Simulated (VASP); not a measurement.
# YSeF (R3m) in VASP: notebook, part 2 of 2

VASP 6.6.1. Earlier steps stand in the parts before.

## 5. Single point, PBE+D3(BJ)

This run uses another cell than the first one, of 23.38 Å³/atom.

File INCAR:

```
  PREC = Accurate
  ENCUT = 600
  EDIFF = 1E-6
  ISMEAR = 0
  SIGMA = 0.1
  LREAL = False
  LASPH = True
  NELM = 120
  ALGO = Normal
  ISIF = 2
  LWAVE = False
  LCHARG = False
  GGA = PE
  IVDW = 12
  NBANDS = 19
  GGA_COMPAT = False
```

File KPOINTS:

```
Automatic mesh
0
Gamma
  6 6 6
```

File POSCAR:

```
YSeF
1.0
    2.1150000000      1.2210958200      4.5261165700
   -2.1150000000      1.2210958200      4.5261165700
    0.0000000000     -2.4421916400      4.5261165700
Y Se F
1 1 1
Direct
    0.2929954000      0.2929954000      0.2929954000
    0.4980122500      0.4980122500      0.4980122500
    0.0000000000      0.0000000000      0.0000000000
```

Potentials or basis: VASP PAW PBE potentials, release 64 (Y_sv, Se, F).

Run with:

```
> cat potpaw_PBE.64/Y_sv/POTCAR potpaw_PBE.64/Se/POTCAR potpaw_PBE.64/F/POTCAR > POTCAR
> mpirun -np 1 vasp_std > vasp.out
```

OUTCAR:

```text
PREC = Accurate
   ENCUT = 600
   EDIFF = 1E-6
   ISMEAR = 0
   LREAL = False
   LASPH = True
   NELM = 120
   ISIF = 2
   GGA = PE
   IVDW = 12
 IVDW          = 12

 ion  position               nearest neighbor table
   1  0.293  0.293  0.293-   3 2.50   3 2.50   3 2.50   2 2.78   2 3.00   2 3.00   2 3.00
   2  0.498  0.498  0.498-   1 2.78   1 3.00   1 3.00   1 3.00
   3  0.000  0.000  0.000-   1 2.50   1 2.50   1 2.50

  LATTYP: Found a trigonal (rhomboedric) cell.
 ALAT       =     5.1429593822
 COS(alpha) =     0.6617603232

  Lattice vectors:

 A1 = (   2.1150000000,   1.2210958200,   4.5261165700)
 A2 = (  -2.1150000000,   1.2210958200,   4.5261165700)
 A3 = (   0.0000000000,  -2.4421916400,   4.5261165700)

Analysis of symmetry for initial positions (statically):
=====================================================================
 Subroutine PRICEL returns:
 Original cell was already a primitive cell.

 Routine SETGRP: Setting up the symmetry group for a
 trigonal (rhombohedral) supercell.

 Subroutine GETGRP returns: Found  6 space group operations
 (whereof  6 operations were pure point group operations)
 out of a pool of 12 trial point group operations.

The static configuration has the point symmetry C_3v.

Analysis of symmetry for dynamics (positions and initial velocities):
=====================================================================
 Subroutine PRICEL returns:
 Original cell was already a primitive cell.

 Routine SETGRP: Setting up the symmetry group for a
 trigonal (rhombohedral) supercell.

 Subroutine GETGRP returns: Found  6 space group operations
 (whereof  6 operations were pure point group operations)
 out of a pool of 12 trial point group operations.

The dynamic configuration has the point symmetry C_3v.

 Subroutine INISYM returns: Found  6 space group operations
 (whereof  6 operations are pure point group operations),
 and found     1 'primitive' translations

----------------------------------------------------------------------------------------

                                     Primitive cell

  volume of cell :      70.1354

  direct lattice vectors                    reciprocal lattice vectors
     2.115000000  1.221095820  4.526116570     0.236406619  0.136489425  0.073646652
    -2.115000000  1.221095820  4.526116570    -0.236406619  0.136489425  0.073646652
     0.000000000 -2.442191640  4.526116570     0.000000000 -0.272978851  0.073646652

  length of vectors
     5.142959382  5.142959382  5.142959383     0.282738894  0.282738894  0.282738894

  position of ions in fractional coordinates (direct lattice)
     0.292995400  0.292995400  0.292995400
     0.498012250  0.498012250  0.498012250
     0.000000000  0.000000000  0.000000000

  ion indices of the primitive-cell ions
   primitive index   ion index
                 1           1
                 2           2
                 3           3

----------------------------------------------------------------------------------------

 KPOINTS: Automatic mesh

Automatic generation of k-mesh.
 Grid dimensions read from file:
 generate k-points for:    6    6    6

 Generating k-lattice:

  Cartesian coordinates                     Fractional coordinates (reciprocal lattice)
     0.039401103  0.022748238  0.012274442     0.166666667  0.000000000  0.000000000
    -0.039401103  0.022748238  0.012274442     0.000000000  0.166666667  0.000000000
     0.000000000 -0.045496475  0.012274442     0.000000000  0.000000000  0.166666667

  Length of vectors
     0.047123149  0.047123149  0.047123149

  Shift w.r.t. Gamma in fractional coordinates (k-lattice)
     0.000000000  0.000000000  0.000000000

 Subroutine IBZKPT returns following result:
 ===========================================

 Found     32 irreducible k-points:

 Following reciprocal coordinates:
            Coordinates               Weight
  0.000000  0.000000  0.000000      1.000000
  0.166667 -0.000000  0.000000      6.000000
  0.333333  0.000000  0.000000      6.000000
  0.500000  0.000000  0.000000      3.000000
  0.166667  0.166667  0.000000      6.000000
  0.333333  0.166667  0.000000     12.000000
[... 16 lines left out ...]
  0.500000  0.500000  0.166667      6.000000
 -0.333333  0.500000  0.166667     12.000000
 [... further k-points ...]
   k-points           NKPTS =     32   k-points in BZ     NKDIM =     32   number of bands    NBANDS=     19
   number of dos      NEDOS =    301   number of ions     NIONS =      3
   total plane-waves  NPLWV =  74088
   dimension x,y,z NGX =    42 NGY =   42 NGZ =   42
   dimension x,y,z NGXF=    84 NGYF=   84 NGZF=   84
   ions per type =               1   1   1
   NGX,Y,Z   is equivalent  to a cutoff of  13.58, 13.58, 13.58 a.u.
   NGXF,Y,Z  is equivalent  to a cutoff of  27.15, 27.15, 27.15 a.u.
 SYSTEM =  unknown system
   PREC   = accura    normal or accurate (medium, high low for compatibility)
   ISTART =      0    job   : 0-new  1-cont  2-samecut
   ICHARG =      2    charge: 1-file 2-atom 10-const
   ISPIN  =      1    spin polarized calculation?
   LNONCOLLINEAR =      F non collinear calculations
   LSORBIT =      F    spin-orbit coupling
   LASPH  =      T    aspherical Exc in radial PAW
   ENCUT  =  600.0 eV  44.10 Ry    6.64 a.u.  10.27 10.27 10.27*2*pi/ulx,y,z
   NELM   =    120;   NELMIN=  2; NELMDL= -5     # of ELM steps
   EDIFF  = 0.1E-05   stopping-criterion for ELM
   LREAL  =      F    real-space projection
   EDIFFG = 0.1E-04   stopping-criterion for IOM
   NSW    =      0    number of steps for IOM
   IBRION =     -1    ionic relax: 0-MD 1-quasi-New 2-CG
   NFREE  =      0    steps in history (QN), initial steepest desc. (CG)
   ISIF   =      2    stress and relaxation
   ISYM   =      2    0-nonsym 1-usesym 2-fastsym
   POTIM  = 0.5000    time-step for ionic-motion
   TEBEG  =    0.0;   TEEND  =   0.0 temperature during run
   PSTRESS=    0.0 pullay stress
   NELECT =      24.0000    total number of electrons
   NUPDOWN=      -1.0000    fix difference up-down
   EMIN   =  10.00;   EMAX   =-10.00  energy-range for DOS
   EFERMI =   0.00;   METHOD = LEGACY
   ISMEAR =     0;   SIGMA  =   0.10  broadening in eV -4-tet -1-fermi 0-gaus
   EFERMI_NEDOS =   21; number of points for ismear=-14 and -15
   IALGO  =     38    algorithm
   IMIX   =      4    mixing-type and parameters
     AMIX     =   0.40;   BMIX     =  1.00
     AMIX_MAG =   1.60;   BMIX_MAG =  1.00
  volume/ion in A,a.u.               =      23.38       157.77
  Fermi-wavevector in a.u.,A,eV,Ry     =   1.145072  2.163873 17.839828  1.311190
  Thomas-Fermi vector in A             =   2.281762
   LORBIT       =      0    0 simple, 1 ext, 2 COOP (PROOUT), +10 PAW based schemes
   GGA     = PE    functional components
   LHFCALC =     F    Hartree Fock is set to
   AEXX    =    0.0000 exact exchange contribution
   IVDW    =    12    specifies the selected vdW correction
   LEPSILON=     F    determine dielectric tensor
   LRPA    =     F    only Hartree local field effects (RPA)
 non-spin polarized calculation
 Gauss-broadening in eV      SIGMA  =   0.10
  energy-cutoff  :      600.00
  volume of cell :       70.14
 maximum number of plane-waves:      2376
 NGX is ok and might be reduce to    42
   NGX = 21   NGY = 21   NGZ = 21

 number of electron      24.0000002 magnetization

 Free energy of the ion-electron system (eV)
  ---------------------------------------------------
  ext. energy  EPLUGINS =         0.00000000
  ---------------------------------------------------
  free energy    TOTEN  =       -19.84746352 eV

  energy without entropy =      -19.84746352  energy(sigma->0) =      -19.84746352

 E-fermi :   1.9884     XC(G=0):  -8.9848

 val. band max:        1.4504917024   @ k =   0.5000   0.5000   0.5000
 cond. band min:       4.1075833737   @ k =   0.5000   0.5000   0.5000
 fundamental gap:      2.6570916713
 Fermi energy:         1.9884112388

 k-point     1 :       0.0000    0.0000    0.0000
  band No.  band energies     occupation
      1     -41.0319      2.00000
      2     -21.3234      2.00000
      3     -20.9248      2.00000
      4     -20.9248      2.00000
      5     -20.7576      2.00000
      6      -9.7075      2.00000
[... 11 lines left out ...]
     18       7.2306      0.00000
     19       9.2592      0.00000
[... 489 lines left out ...]
      3     -20.9744      2.00000
      4     -20.9146      2.00000
      5     -20.2607      2.00000
      6      -9.3119      2.00000
[... 11 lines left out ...]
     18       9.0778      0.00000
     19       9.9380      0.00000

 [... further k-points ...]

------------------------ aborting loop because EDIFF is reached ----------------------------------------

 Edisp (eV)   -0.68402

 E8    (eV) :    -0.3093

  FORCE on cell =-STRESS in cart. coord.  units (eV):
  Direction    XX          YY          ZZ          XY          YZ          ZX
  --------------------------------------------------------------------------------------
  -------------------------------------------------------------------------------------
  Total      -3.95122    -3.95122    -2.21019     0.00000     0.00000     0.00000
  in kB     -90.26184   -90.26184   -50.48968     0.00000     0.00000     0.00000
  external pressure =      -77.00 kB  Pullay stress =        0.00 kB

 VOLUME and BASIS-vectors are now :
 -----------------------------------------------------------------------------
  energy-cutoff  :      600.00
  volume of cell :       70.14
      direct lattice vectors                 reciprocal lattice vectors
     2.115000000  1.221095820  4.526116570     0.236406619  0.136489425  0.073646652
    -2.115000000  1.221095820  4.526116570    -0.236406619  0.136489425  0.073646652
     0.000000000 -2.442191640  4.526116570     0.000000000 -0.272978851  0.073646652

 POSITION                                       TOTAL-FORCE (eV/Angst)
 -----------------------------------------------------------------------------------
      0.00000      0.00000      3.97839         0.000000     -0.000000     -0.647266
      0.00000      0.00000      6.76218         0.000000      0.000000      1.208000
      0.00000      0.00000      0.00000         0.000000      0.000000     -0.560734
 -----------------------------------------------------------------------------------
    total drift:                               -0.000000      0.000000     -0.000039

  FREE ENERGIE OF THE ION-ELECTRON SYSTEM (eV)
  ---------------------------------------------------
  free  energy   TOTEN  =       -20.5314823759 eV

  energy  without entropy=      -20.5314823759  energy(sigma->0) =      -20.53148238
```

OSZICAR:

```text
N       E                     dE             d eps       ncg     rms          rms(c)
DAV:   1     0.123211207422E+03    0.12321E+03   -0.12400E+04  1216   0.129E+03
DAV:   2    -0.139230104631E+02   -0.13713E+03   -0.13354E+03  1523   0.271E+02
DAV:   3    -0.220658650966E+02   -0.81429E+01   -0.81091E+01  1990   0.545E+01
DAV:   4    -0.222245889103E+02   -0.15872E+00   -0.15793E+00  1662   0.598E+00
DAV:   5    -0.222267069878E+02   -0.21181E-02   -0.21175E-02  1462   0.635E-01    0.197E+01
DAV:   6    -0.200105703395E+02    0.22161E+01   -0.60936E+00  1305   0.150E+01    0.167E+01
DAV:   7    -0.198533266934E+02    0.15724E+00   -0.71228E-01  1656   0.511E+00    0.117E+01
DAV:   8    -0.198505029143E+02    0.28238E-02   -0.13043E-01  1699   0.283E+00    0.696E-01
DAV:   9    -0.198465640506E+02    0.39389E-02   -0.24875E-02  1356   0.103E+00    0.575E-01
DAV:  10    -0.198472995984E+02   -0.73555E-03   -0.21632E-03  1495   0.373E-01    0.248E-01
DAV:  11    -0.198473934085E+02   -0.93810E-04   -0.39474E-04  1555   0.105E-01    0.533E-02
DAV:  12    -0.198474543895E+02   -0.60981E-04   -0.76483E-05  1372   0.477E-02    0.514E-02
DAV:  13    -0.198474619185E+02   -0.75290E-05   -0.17251E-05  1451   0.277E-02    0.304E-02
DAV:  14    -0.198474634886E+02   -0.15701E-05   -0.34527E-06  1309   0.117E-02    0.247E-03
DAV:  15    -0.198474635220E+02   -0.33484E-07   -0.49816E-07  1183   0.438E-03
   1 F= -.20531482E+02 E0= -.20531482E+02  d E =-.174175E-15
```

stdout:

```text
POSCAR found type information on POSCAR Y SeF
 POSCAR found :  3 types and       3 ions
 scaLAPACK will be used
 LDA part: xc-table for (Slater+PW92), standard interpolation
 POSCAR, INCAR and KPOINTS ok, starting setup
 FFT: planning ... GRIDC
 FFT: planning ... GRID_SOFT
 FFT: planning ... GRID
 WAVECAR not read
 entering main loop
```

It took 62 s on 1 thread of Intel Xeon (Emerald Rapids), shared host; peak memory 0.33 GiB.

Results:

| Item | Value |
| --- | --- |
| Free energy | -20.5315 eV |
| Pressure | -7.7 GPa |
| Largest force | 1.208 eV/Å |
| Band gap on the k mesh | 2.66 eV |
| Dispersion energy per atom | -0.228 eV |

Forces on the atoms (eV/Å):
```
Y    0.000  0.000 -0.647
Se   0.000  0.000  1.208
F    0.000  0.000 -0.561
```

Caveat: the cell stands under tension; forces of over 1 eV/Å act on the atoms, so gaps and moduli don't describe the material at rest. A k mesh can miss the band edges.

## 6. Overview

| task | cell | k mesh | smearing | gap on the mesh (eV) | pressure (GPa) | largest force (eV/Å) |
| --- | --- | --- | --- | --- | --- | --- |
| relaxation of cell and atoms | relaxed from a = 5.061 Å, angles 46.5°, 3 atoms, atomic positions A | 6 × 6 × 6 | gaussian 0.02 eV | 2.76 | 0.0 | - |
| single point | a = 5.064 Å, angles 46.5°, 3 atoms, atomic positions B | 6 × 6 × 6 | gaussian 0.02 eV | 2.76 | -0.1 | - |
| single point | a = 3.994, b = 5.064, c = 6.918 Å, angles 103.2, 90.0, 113.2°, 6 atoms, atomic positions C | 4 × 4 × 2 | gaussian 0.1 eV | 2.76 | -0.1 | 0.01 |
| single point | a = 5.143 Å, angles 48.6°, 3 atoms, atomic positions D | 6 × 6 × 6 | gaussian 0.1 eV | 2.66 | -7.7 | 1.21 |

Alike in all rows: level PBE+D3(BJ); potentials or basis VASP PAW PBE potentials, release 64 (Y_sv, Se, F); no spin polarisation; cutoff (eV) 600.

Caveats: some runs use coarse meshes; the cell stands under tension (at least some runs); forces of over 1 eV/Å act on the atoms, so gaps and moduli don't describe the material at rest (at least some runs).

Absolute energies hang on the potentials; compare differences alone.
